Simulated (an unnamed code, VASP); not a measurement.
**Cross-check of SnGe between VASP and the unnamed code**

One calculation is typed for both programs; each brings its own data sets. How far apart do they land? The cell is generated by rule, not measured, and may not be a known phase. The cell is taken from a series of runs on this material, whose earlier steps may have relaxed, scaled, displaced or heated it; both programs get it as it stands.

Main program and level: unnamed code; plane waves, with VASP 6.6.1 beside it; LDA.

The structure was built from a prototype and need not be the compound's stable phase.

## Step 1: Starting point

It takes space group Pmma (No. 51, orthorhombic). The conventional cell has a = 4.271 Å, b = 4.280 Å, c = 6.088 Å, α = 90.00°, β = 90.00°, γ = 90.00°. Ge has 2 Ge at 2.51 Å and 2 Sn at 2.62 Å nearest. Nearest to Sn lie 2 Ge at 2.62 Å and 2 Sn at 2.75 Å. Farther neighbours are not listed.

Structure file:

```cif
data_structure
_symmetry_space_group_name_H-M 'Pmma'
_symmetry_Int_Tables_number 51
_cell_length_a 4.2713
_cell_length_b 4.2805
_cell_length_c 6.0876
_cell_angle_alpha 90.000
_cell_angle_beta 90.000
_cell_angle_gamma 90.000
_cell_volume 111.30
loop_
_atom_site_label
_atom_site_type_symbol
_atom_site_symmetry_multiplicity
_atom_site_Wyckoff_symbol
_atom_site_fract_x
_atom_site_fract_y
_atom_site_fract_z
_atom_site_occupancy
Ge1 Ge 2 e 0.75000 0.00000 0.89154 1
Sn1 Sn 2 f 0.25000 0.50000 0.35764 1
```

## Step 2: VASP: relaxation of cell and atoms, LDA, pair 1

The relaxed volume is the usual yardstick between codes: in a stiff, nearly cubic crystal its relative difference is about their pressure difference at one cell divided by the bulk modulus.

Lines of VASP's logs that name or quote its potential files are left out.

Contents of INCAR:

```
SYSTEM = SnGe
PREC = Accurate
ENCUT = 500
EDIFF = 1E-07
NELM = 120
ISMEAR = 0
SIGMA = 0.02
LREAL = .FALSE.
ALGO = Normal
GGA = CA
NBANDS = 34
LORBIT = 11
LWAVE = .FALSE.
LCHARG = .FALSE.
ISIF = 3
IBRION = 2
NSW = 80
EDIFFG = -0.005
LASPH = .TRUE.
GGA_COMPAT = .FALSE.
NELMIN = 4
KPAR = 2
```

Contents of POSCAR:

```
SnGe
1.0
    4.2712850000      0.0000000000      0.0000000000
    0.0000000000      4.2804700000      0.0000000000
    0.0000000000      0.0000000000      6.0875930000
Ge Sn
2 2
Direct
    0.0000000000      0.0000000000      0.0165443058
    0.5000001171      0.0000000000      0.2334556532
    0.5000001171      0.5000000000      0.4826434684
    0.0000000000      0.5000000000      0.7673566548
```

Contents of KPOINTS:

```
Automatic mesh
0
Gamma
8 8 5
0 0 0
```

The projector-augmented-wave data sets are Ge_d and Sn_d (LDA family, release 64).

Launch:

```sh
> mpirun -np 2 vasp_std
```

Numbers of over 12 decimals in the logs are rounded to 6 here.

Output:

```text
[banner, memory and clock lines left out]
running    2 mpi-ranks, on    1 nodes
 distrk:  each k-point on    1 cores,    2 groups
 distr:  one band on    1 cores,    1 groups

 POSCAR found type information on POSCAR GeSn
 POSCAR found :  2 types and       4 ions
 LDA part: xc-table for (Slater(with rela. corr.)+CA(PZ))
 , standard interpolation
 POSCAR, INCAR and KPOINTS ok, starting setup
 FFT: planning ... GRIDC
 FFT: planning ... GRID_SOFT
 FFT: planning ... GRID
 WAVECAR not read
 entering main loop
       N       E                     dE             d eps       ncg     rms          rms(c)
DAV:   1     0.518099702804E+03    0.51810E+03   -0.28490E+04  5546   0.348E+03
DAV:   2     0.776768451500E+02   -0.44042E+03   -0.43312E+03  5100   0.753E+02
DAV:   3    -0.138563167238E+02   -0.91533E+02   -0.90685E+02  5694   0.234E+02
DAV:   4    -0.192671618224E+02   -0.54108E+01   -0.53963E+01  5856   0.661E+01
DAV:   5    -0.193949634689E+02   -0.12780E+00   -0.12776E+00  6400   0.106E+01    0.470E+00
DAV:   6    -0.191771051529E+02    0.21786E+00   -0.16478E-01  6478   0.312E+00    0.271E+00
DAV:   7    -0.190794352375E+02    0.97670E-01   -0.20159E-01  5452   0.288E+00    0.248E-01
DAV:   8    -0.190799813919E+02   -0.54615E-03   -0.17767E-02  5798   0.118E+00    0.130E-01
DAV:   9    -0.190802232381E+02   -0.24185E-03   -0.17620E-03  6554   0.259E-01    0.480E-02
DAV:  10    -0.190802335598E+02   -0.10322E-04   -0.17486E-04  6624   0.143E-01    0.190E-02
DAV:  11    -0.190802412700E+02   -0.77102E-05   -0.31257E-05  5648   0.471E-02    0.508E-03
DAV:  12    -0.190802407801E+02    0.48987E-06   -0.26084E-06  6856   0.141E-02    0.207E-03
DAV:  13    -0.190802408833E+02   -0.10314E-06   -0.41194E-07  4336   0.390E-03    0.623E-04
DAV:  14    -0.190802408765E+02    0.68012E-08   -0.40655E-08  2846   0.176E-03
   1 F= -.19080241E+02 E0= -.19080232E+02  d E =-.190802E+02
 curvature:   0.00 expect dE= 0.000E+00 dE for cont linesearch  0.000E+00
 trial: gam= 0.00000 g(F)=  0.180E-06 g(S)=  0.157E-04 ort = 0.000E+00 (trialstep = 0.100E+01)
 search vector abs. value=  0.158E-04
 bond charge predicted
       N       E                     dE             d eps       ncg     rms          rms(c)
DAV:   1    -0.190805924479E+02   -0.35156E-03   -0.63240E-03  6486   0.112E+00    0.104E-01
DAV:   2    -0.190803270721E+02    0.26538E-03   -0.47357E-04  6342   0.306E-01    0.499E-02
DAV:   3    -0.190802537120E+02    0.73360E-04   -0.18468E-04  6670   0.173E-01    0.115E-02
DAV:   4    -0.190802492446E+02    0.44674E-05   -0.15014E-05  5978   0.489E-02    0.467E-03
DAV:   5    -0.190802488365E+02    0.40808E-06   -0.97090E-07  6168   0.939E-03    0.212E-03
DAV:   6    -0.190802488352E+02    0.13242E-08   -0.71039E-08  2774   0.309E-03
   2 F= -.19080249E+02 E0= -.19080239E+02  d E =-.795875E-05
 trial-energy change:   -0.000008  1 .order   -0.000000   -0.000016    0.000016
 step:   0.7694(harm=  0.5041)  dis= 0.00005  next Energy=   -19.080251 (dE=-0.966E-05)
 bond charge predicted
       N       E                     dE             d eps       ncg     rms          rms(c)
DAV:   1    -0.190802672972E+02   -0.18461E-04   -0.33291E-04  6478   0.257E-01    0.240E-02
DAV:   2    -0.190802531658E+02    0.14131E-04   -0.25198E-05  6306   0.706E-02    0.115E-02
DAV:   3    -0.190802492626E+02    0.39032E-05   -0.97777E-06  6652   0.399E-02    0.264E-03
DAV:   4    -0.190802490234E+02    0.23918E-06   -0.78378E-07  5724   0.112E-02    0.106E-03
DAV:   5    -0.190802490010E+02    0.22450E-07   -0.34522E-08  2654   0.217E-03
   3 F= -.19080249E+02 E0= -.19080239E+02  d E =-.812453E-05
 curvature:  -0.18 expect dE=-0.535E-07 dE for cont linesearch -0.467E-07
 trial: gam=-0.10927 g(F)=  0.953E-08 g(S)=  0.288E-06 ort = 0.203E-05 (trialstep = 0.954E+00)
 search vector abs. value=  0.433E-07
 reached required accuracy - stopping structural energy minimisation
```

From OUTCAR (step 2):

```text
ion  position               nearest neighbor table
   1  0.000  0.000  0.017-   2 2.51   2 2.51   4 2.62   4 2.62
   2  0.500  0.000  0.233-   1 2.51   1 2.51   3 2.62   3 2.62
   3  0.500  0.500  0.483-   2 2.62   2 2.62   4 2.75   4 2.75
   4  0.000  0.500  0.767-   1 2.62   1 2.62   3 2.75   3 2.75

  LATTYP: Found a simple orthorhombic cell.
 ALAT       =     4.2712850000
 B/A-ratio  =     1.0021504067
 C/A-ratio  =     1.4252369018

 Subroutine GETGRP returns: Found  8 space group operations
 (whereof  4 operations were pure point group operations)

The static configuration has the point symmetry C_2v.
 The point group associated with its full space group is D_2h.

 Found     75 irreducible k-points:

   k-points           NKPTS =     75   k-points in BZ     NKDIM =     75   number of bands    NBANDS=     34

   dimension x,y,z NGX =    32 NGY =   32 NGZ =   48
   dimension x,y,z NGXF=    64 NGYF=   64 NGZF=   96

   ENCUT  =  500.0 eV  36.75 Ry    6.06 a.u.   7.79  7.80 11.10*2*pi/ulx,y,z

   NELECT =      56.0000    total number of electrons

 k-points in reciprocal lattice and weights: Automatic mesh
   0.00000000  0.00000000  0.00000000       0.003
   0.12500000  0.00000000  0.00000000       0.006
   0.25000000  0.00000000  0.00000000       0.006
   0.37500000  0.00000000  0.00000000       0.006
   0.50000000  0.00000000  0.00000000       0.003
   0.00000000  0.12500000  0.00000000       0.006
   0.12500000  0.12500000  0.00000000       0.013
   0.25000000  0.12500000  0.00000000       0.013
   0.37500000  0.12500000  0.00000000       0.013
[...]
0.37500000  0.50000000  0.40000000       0.013
   0.50000000  0.50000000  0.40000000       0.006

 average (electrostatic) potential at core
       1 -74.8910       2 -74.8910       3-101.4250       4-101.4251

 E-fermi :   5.2681

 k-point     1 :       0.0000    0.0000    0.0000
  band No.  band energies     occupation
    ...
     22      -2.9601      2.00000
     23      -2.8584      2.00000
     24       2.4031      2.00000
     25       2.5164      2.00000
     26       4.4074      2.00000
     27       5.2945      0.06137
     28       5.3930      0.00000
     29       5.5566      0.00000
     30       6.0281      0.00000
     31       6.2573      0.00000
    ...

 k-point     2 :       0.1250    0.0000    0.0000
  band No.  band energies     occupation
    ...
     23      -2.7220      2.00000
     24       1.8480      2.00000
     25       2.6199      2.00000
     26       3.6087      2.00000
     27       4.8197      2.00000
     28       5.3028      0.01415
     29       5.9488      0.00000
     30       6.0497      0.00000
     31       6.9564      0.00000
     32       7.8250      0.00000
    ...

 k-point     3 :       0.2500    0.0000    0.0000
  band No.  band energies     occupation
    ...
     24       1.1811      2.00000
     25       2.1474      2.00000
     26       2.9208      2.00000
     27       3.7681      2.00000
     28       5.0179      2.00000
     29       6.2935      0.00000
     30       6.6092      0.00000
     31       8.2055      0.00000
     32       8.2969      0.00000
     33       8.4711      0.00000
    ...

  Total        0.0022815      0.0020888      0.0037795      0.0000000      0.0000000      0.0000000
  in kB        0.0328242      0.0300518      0.0543753      0.0000000      0.0000000      0.0000000
  external PRESSURE =       0.0390838 kB  Pullay stress =       0.0000000 kB

  energy-cutoff  :      500.00
  volume of cell :      111.36
      direct lattice vectors                 reciprocal lattice vectors
     4.272201201  0.000000000  0.000000000     0.234071373  0.000000000  0.000000000
     0.000000000  4.281103702  0.000000000     0.000000000  0.233584624  0.000000000
     0.000000000  0.000000000  6.088867835     0.000000000  0.000000000  0.164234145

 POSITION                                       TOTAL-FORCE (eV/Angst)
 -----------------------------------------------------------------------------------
      0.00000      0.00000      0.10074         0.000000      0.000000      0.000092
      2.13610      0.00000      1.42148         0.000000      0.000000     -0.000092
      2.13610      2.14055      2.93870         0.000000      0.000000      0.000300
      0.00000      2.14055      4.67238         0.000000      0.000000     -0.000300
 -----------------------------------------------------------------------------------
    total drift:                               -0.000544      0.000000     -0.000099

  FREE ENERGIE OF THE ION-ELECTRON SYSTEM (eV)
  ---------------------------------------------------
  free  energy   TOTEN  =       -19.0802490010 eV

  energy  without entropy=      -19.0802299673  energy(sigma->0) =      -19.08023948

 reached required accuracy - stopping structural energy minimisation

 total charge
# of ion       s       p       d       tot
------------------------------------------
    1        1.160   1.193  10.009  12.363
    2        1.160   1.193  10.009  12.363
    3        1.166   1.281   9.981  12.428
    4        1.166   1.281   9.981  12.428
--------------------------------------------------
tot          4.652   4.948  39.981  49.581

[... 3 further parts left out ...]
```

The k-mesh is coarse for a metal. The run keeps the 8 symmetry operations of its start, so it cannot find a distortion of lower symmetry.

## Step 3: unnamed code: relaxation of cell and atoms, LDA, pair 1

The unnamed code runs on its PAW soft_1 files.

The same cell, functional (in two slightly different forms), mesh and smearing now go to the unnamed code, which takes its cutoff from its data sets.

Contents of input.yaml:

```yaml
crystal:
  lattice:
    - [4.2712850124, 0.0, 0.0]
    - [0.0, 4.28046984, 0.0]
    - [0.0, 0.0, 6.0875933002]
  atoms:
    - { symbol: Ge, position: [0.0, 0.0, 0.0165443615] }
    - { symbol: Ge, position: [0.5, 0.0, 0.2334556385] }
    - { symbol: Sn, position: [0.5, 0.5, 0.4826434399] }
    - { symbol: Sn, position: [0.0, 0.5, 0.7673565601] }
kpoints:
  mp_grid: { grid: [8, 8, 5] }
hamiltonian:
  xc: lda
  pseudopotentials: { kind: paw, paw: { folder: soft_1 }, xc_functional: pbe }
scf:
  occupations: { method: gaussian, width: 0.02 }
output:
  forces: true
  stress: true
  eigenvalues: true
relax:
  adjacent_minimum: "off"
  f_tol: 0.001
  max_steps: 60
  cell: { stress_tol: 0.01 }
```

Launch:

```sh
> dft run input.yaml --threads 8 --pin off --max-ram 20480MiB --backend cpu --events-out ev --progress --plain --runs-dir out
```

Output:

```text
Engine: dft, aarch64-unknown-linux-gnu
Pseudopotentials: kind: paw
Pseudopotential: Ge, paw, valence charge 14, recommended cutoff 420 eV (normal), soft_1/Ge.paw
Pseudopotential: Sn, paw, valence charge 14, recommended cutoff 420 eV (normal), soft_1/Sn.paw
Functional definition: SPW92
  exchange = slater_x
  correlation = pw_c
Crystal: 4 atoms, lattice volume = 111.300 Å³
Basis set: ecut = 420 eV, 2169 PW (Γ)
Bands: 34, of which v1, the nominal top of the filled ones, is band 28 counted from 1 (27 counted from 0)
Symmetry: 8 space group operations
Space group: Pmma (ITA 51), of the structure as read, at distance tolerance 4.8e-5 Å
k-points: 75 of 320
Non-local potential: Ge, projectors of the file, l = 0: 2, l = 1: 2, l = 2: 3, l = 3: 1
Non-local potential: Sn, projectors of the file, l = 0: 2, l = 1: 2, l = 2: 2, l = 3: 1
PAW form: soft (Blöchl's): semilocal exchange-correlation on the pseudo side does not see the compensation charge
PAW frozen core: Ge, regenerated for the run's functional, and the local potential with it (the file was generated under x = pbe(κ = 0.804, μ = 0.219515), c = pbe(β = 0.066725))
PAW frozen core: Sn, regenerated for the run's functional, and the local potential with it (the file was generated under x = pbe(κ = 0.804, μ = 0.219515), c = pbe(β = 0.066725))
PAW one-centre angular grid: Ge, 590 points (default); XC on 64 Gauss nodes
PAW one-centre angular grid: Sn, 590 points (default); XC on 64 Gauss nodes
Initial density: superposition of atomic densities (chi_scale 0.1, normalization cell, long waves kept (reshape's long-wave potential 0.01 eV rms))
Initial wavefunctions: pseudopotential atomic-orbital guess
Functional: x = slater, c = lda
SCF iter   1: F=—  HF=-20190.607652 eV  |F-HF|=—  |Δ(HF+E_count)|=         —  Δρ=2.73e-2  dr2=8.73e-1  ethr=3.10e-3  ⟨swp⟩=7.0  Hψ=11492  notcnv=0
preconditioner: auto → Resta (q_TF=auto, 2.433 Å⁻¹)  ε∞=2.6  [insulator: Δε(μ)=0.021 eV  Ē_g=20.867 eV  σ=0.020 eV  W_gap=0.55  n_scr=28 (ndim 8)  ℏωp=26.3 eV  f_vac=0.001  D(μ)=0.54/eV (n_scr^D=0)  ε∞_Penn≈2.6]
SCF iter   2: F=—  HF=-20190.421806 eV  |F-HF|=—  |Δ(HF+E_count)|=   1.86e-1  Δρ=1.53e-2  dr2=2.85e-1  ethr=1.56e-3  ⟨swp⟩=2.0  Hψ=3471  notcnv=0  defer=124
SCF iter   3: F=—  HF=-20190.347880 eV  |F-HF|=—  |Δ(HF+E_count)|=   7.39e-2  Δρ=1.45e-3  dr2=3.07e-3  ethr=5.08e-4  ⟨swp⟩=2.3  Hψ=3372  notcnv=0  defer=126
SCF iter   4: F=—  HF=-20190.348000 eV  |F-HF|=—  |Δ(HF+E_count)|=   1.21e-4  Δρ=7.28e-4  dr2=5.19e-4  ethr=5.49e-6  ⟨swp⟩=2.0  Hψ=4845  notcnv=0  defer=126
SCF iter   5: F=—  HF=-20190.348175 eV  |F-HF|=—  |Δ(HF+E_count)|=   1.75e-4  Δρ=2.17e-4  dr2=5.39e-5  ethr=9.26e-7  ⟨swp⟩=2.0  Hψ=4497  notcnv=0  defer=126
SCF iter   6: F=—  HF=-20190.348145 eV  |F-HF|=—  |Δ(HF+E_count)|=   2.97e-5  Δρ=6.58e-5  dr2=7.58e-6  ethr=9.62e-8  ⟨swp⟩=2.0  Hψ=4575  notcnv=0  defer=126
SCF iter   7: F=—  HF=-20190.348144 eV  |F-HF|=—  |Δ(HF+E_count)|=   1.14e-6  Δρ=2.10e-5  dr2=2.92e-7  ethr=1.35e-8  ⟨swp⟩=2.8  Hψ=4449  notcnv=0  defer=126
SCF iter   8: F=-20190.348145 eV  HF=-20190.348145 eV  |F-HF|=3.59e-9  |Δ(HF+E_count)|=   2.40e-7  Δρ=3.92e-6  dr2=1.99e-8  ethr=1.79e-10  ⟨swp⟩=11.0  Hψ=11834  notcnv=0
SCF 1 converged in 8 iterations: F = -20190.348145 eV  dr2 = 1.99e-8
  greatest PAW one-centre occupation: 0.998 electrons in one spin orbital (limit 2), on the Ge atom at site 1 (counted from 0), in its partial waves of l = 2
relax step   1: F+E_penalty+E_count = -20190.34814459 eV  Δ(F+E_penalty+E_count) = +0.000e0 eV  max|allowed force component| = 1.708e-4 eV/Å  Δτ_max = 0.0000 Å  P = -0.000 GPa  Ω = 111.300 Å³  (8 SCF iters, dr2 threshold 1.00e-7 eV, accepted)
Initial density: handed on by an earlier stage of this run
Initial wavefunctions: pseudopotential atomic-orbital guess (no wavefunctions were taken with the density)
iter 1 solved again at ethr=9.06e-8 eV; its pass at ethr=3.10e-3 eV (dr2=5.08e-5 eV) is discarded
SCF iter   1: F=—  HF=-20190.348144 eV  |F-HF|=—  |Δ(HF+E_count)|=         —  Δρ=4.07e-6  dr2=2.09e-8  ethr=9.06e-8  ⟨swp⟩=3.4  Hψ=17949  notcnv=0
preconditioner: auto → Resta (q_TF=auto, 2.433 Å⁻¹)  ε∞=2.6  [insulator: Δε(μ)=0.054 eV  Ē_g=20.995 eV  σ=0.020 eV  W_gap=0.94  n_scr=28 (ndim 8)  ℏωp=26.3 eV  f_vac=0.065  D(μ)=0.10/eV (n_scr^D=0)  ε∞_Penn≈2.6]
SCF iter   2: F=—  HF=-20190.348145 eV  |F-HF|=—  |Δ(HF+E_count)|=   5.05e-7  Δρ=1.70e-6  dr2=3.07e-9  ethr=3.73e-11  ⟨swp⟩=3.0  Hψ=5077  notcnv=0
SCF iter   3: F=—  HF=-20190.348145 eV  |F-HF|=—  |Δ(HF+E_count)|=   3.11e-9  Δρ=6.76e-7  dr2=4.92e-10  ethr=5.49e-12  ⟨swp⟩=2.0  Hψ=2966  notcnv=0
SCF iter   4: F=—  HF=-20190.348145 eV  |F-HF|=—  |Δ(HF+E_count)|=  7.57e-10  Δρ=1.44e-7  dr2=3.68e-11  ethr=1.00e-12  ⟨swp⟩=3.0  Hψ=4652  notcnv=0
SCF iter   5: F=—  HF=-20190.348145 eV  |F-HF|=—  |Δ(HF+E_count)|=  1.09e-11  Δρ=4.35e-8  dr2=2.65e-12  ethr=1.00e-12  ⟨swp⟩=1.0  Hψ=2550  notcnv=0
SCF iter   6: F=-20190.348145 eV  HF=-20190.348145 eV  |F-HF|=7.28e-12  |Δ(HF+E_count)|=  3.64e-12  Δρ=2.05e-8  dr2=7.60e-13  ethr=1.00e-12  ⟨swp⟩=5.9  Hψ=10081  notcnv=0
SCF 2 converged in 6 iterations: F = -20190.348145 eV  dr2 = 7.60e-13
relax step   2: F+E_penalty+E_count = -20190.34814460 eV  Δ(F+E_penalty+E_count) = -8.360e-9 eV  max|allowed force component| = 1.695e-4 eV/Å  Δτ_max = 0.0000 Å  P = -0.000 GPa  Ω = 111.300 Å³  stress off target by 1.08e-3 GPa  SCF on the basis re-selected at this cell (its energy is not comparable with the rows above)  (6 SCF iters)
basis re-selected at this cell: Δ(F+E_penalty+E_count) = -8.360e-9 eV, ΔP = -0.000 GPa vs the last step (what re-selecting the basis moved, of the pressure what is left beyond the Pulay correction that the steps carried, after the strain that the cell walked since its last selection, with what the two solves' SCF thresholds leave and, on support functions, any second-order correction that the steps lacked; it is no m [...]
SCF converged after 6 iterations
Free energy (F): -20190.348145 eV
Harris-Foulkes:  -20190.348145 eV  (|F-HF|=7.28e-12)
Internal energy: -20190.348125 eV  (E = F + TS)
E sigma→0 (E₀):  -20190.348135 eV
Entropy (-TS):   -0.000020 eV (-0.005 meV/atom)
Fermi energy:    8.040228 eV
--- Per-component energies (eV) ---
  E_band       = -556.289248
  E_kinetic    = 526.169645
  E_local      = -7202.562144  (includes V_loc(G=0)·N_el)
  E_nonlocal   = 739.598091
  E_hartree    = 3457.311975
  E_xc         = -393.179487
  E_vxc        = -293.962356  (∫ρ·V_xc dr)
  E_paw        = -12319.032830  (= ΣΔE_a)
  E_vpaw       = -1240.157031  (= ΣTr[D̂ρ^β])
  E_aug_tail   = 0.000576  (compensation charges beyond the density's cutoff)
  E_ewald      = -5003.320386
  E_core_change = 4.666435  (= ΣΔE_core)
  E_smearing   = -0.000020  (= −TS)
  E_closure    = 0.000000  (closes the sum)
  Σ components = -20190.348145   (vs F -20190.348145, Δ=0.00e0)
--- Forces (eV/Å), atoms counted from 1 ---
  atom   1  Ge     0.00000000     0.00000000    -0.00012972
  atom   2  Ge     0.00000000     0.00000000     0.00012972
  atom   3  Sn     0.00000000     0.00000000    -0.00016954
  atom   4  Sn     0.00000000     0.00000000     0.00016954
  max |Σ_I F_I| component: 0.00e0 eV/Å
--- Stress (GPa, compression-positive) ---
        0.000616       0.000000       0.000000
        0.000000      -0.001078       0.000000
        0.000000       0.000000       0.000023
  P = ⅓ Tr σ = -0.0001 GPa (-0.001 kbar)
--- Band table (eV; the first three rows and the last of 75) ---
  k-point 0: bands = [... 24 lower, 5.2890, 7.1443, 8.0662, 8.1656, 8.3289, 8.7990, 9.0138, 10.4303, ... 2 higher]
  k-point 1: bands = [... 24 lower, 5.4377, 5.9621, 7.6089, 7.7768, 8.5051, 8.9210, 9.7152, 10.3642, ... 2 higher]
  k-point 2: bands = [... 24 lower, 5.5834, 5.8384, 6.7791, 7.0566, 8.6505, 9.0492, 10.1372, 10.8969, ... 2 higher]
  k-point 74: bands = [... 24 lower, 4.6465, 4.6465, 4.6773, 4.6773, 10.9688, 10.9688, 11.1215, 11.1215, ... 2 higher]
--- Relaxed structure (1 steps of the walk, 1 accepted, 1 SCFs on fresh bases) ---
  F+E_penalty+E_count = -20190.34814460 eV   max|allowed force component| = 1.695e-4 eV/Å   (the final SCF, on the basis selected at the relaxed cell)
  cell:  # Å, volume = 111.3001 Å³
    - [4.2712850124, 0.0, 0.0]
    - [0.0, 4.28046984, 0.0]
    - [0.0, 0.0, 6.0875933002]
  atoms:
    - { symbol: Ge, position: [0.0, 0.0, 0.0165443615] }
    - { symbol: Ge, position: [0.500000, 0.0, 0.2334556385] }
    - { symbol: Sn, position: [0.500000, 0.500000, 0.4826434399] }
    - { symbol: Sn, position: [0.0, 0.500000, 0.7673565601] }
```

It took 5.8 s on 8 threads of Arm Neoverse V1, shared host; peak memory 0.63 GiB.

The column dr2 measures how far the density is from self-consistency, as an energy; F and HF (Harris–Foulkes) agree once it is small.

## Step 4: Side by side

Known differences besides the potentials themselves: the two LDA forms differ slightly; the cutoff is 420 eV in the unnamed code and 500 eV in VASP; VASP's log shows a relativistic correction to its local exchange, the unnamed code's none; the unnamed code adds a Pulay correction to the stress that steers its cell, VASP none. Total energies have different zeros and are not compared.

Both answers:

```tsv
quantity	unnamed code	VASP	difference
volume (Å³)	111.30	111.36	-0.06 %
edge a after relaxation, in the typed setting (Å)	4.271	4.272	-0.02 %
edge b after relaxation, in the typed setting (Å)	4.280	4.281	-0.01 %
edge c after relaxation, in the typed setting (Å)	6.088	6.089	-0.02 %
```

[end of part 1 of 2]

[Lines on the potential files, build, host, timing and source positions are cut from VASP's logs without a mark.]

[Logs are printed without paths, hosts, clocks, repeated set-up lines and the standing remarks that a program may print on its own settings, such as how far it seeks lower states.]

[Hosts, paths, dates, database ids (printed as entryN), source tags and the programs' standing remarks are cut or masked in the printed files.]

[VASP runs that did not converge can be left out without a line of their own.]
